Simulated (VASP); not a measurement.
OSZICAR of a VASP run on EuS (rock salt):

OSZICAR:
```
       N       E                     dE             d eps       ncg     rms          rms(c)
DAV:   1     0.666137374164E+02    0.66614E+02   -0.59934E+03   464   0.112E+03
DAV:   2    -0.352065478114E+01   -0.70134E+02   -0.65856E+02   618   0.282E+02
DAV:   3    -0.107750708938E+02   -0.72544E+01   -0.70006E+01   724   0.680E+01
DAV:   4    -0.109150666004E+02   -0.14000E+00   -0.13974E+00   706   0.798E+00
DAV:   5    -0.109167278188E+02   -0.16612E-02   -0.16601E-02   705   0.848E-01    0.137E+01
DAV:   6    -0.106191945285E+02    0.29753E+00   -0.89691E-01   696   0.566E+00    0.958E+00
DAV:   7    -0.106344332375E+02   -0.15239E-01   -0.17583E-01   768   0.282E+00    0.315E+00
DAV:   8    -0.106370622836E+02   -0.26290E-02   -0.24357E-02   704   0.107E+00    0.143E-01
DAV:   9    -0.106373988035E+02   -0.33652E-03   -0.73079E-04   570   0.229E-01    0.117E-01
DAV:  10    -0.106377241089E+02   -0.32531E-03   -0.47765E-04   574   0.171E-01    0.784E-02
DAV:  11    -0.106377142873E+02    0.98215E-05   -0.71193E-05   720   0.542E-02    0.213E-02
DAV:  12    -0.106377152111E+02   -0.92374E-06   -0.35310E-06   550   0.159E-02
   1 F= -.10637715E+02 E0= -.10637715E+02  d E =-.180664E-15
```

Q: Which electronic solver shows in the log?

A: It is blocked Davidson (ALGO = Normal, or the opening steps of other solvers). The INCAR had ALGO = Normal.

Q: Can the final energy be trusted as converged?

A: The calculation finished and met its thresholds. It stopped with EDIFF = 1E-6, NELM = 100 (PBE GGA, plane waves, VASP's PBE PAW potentials (set 64)). The 4f electrons are frozen in the core of the lanthanide potential, so 4f levels, which can set the real gap, and their magnetism are missing.

The compound is EuS in the rock salt structure. It was relaxed first.
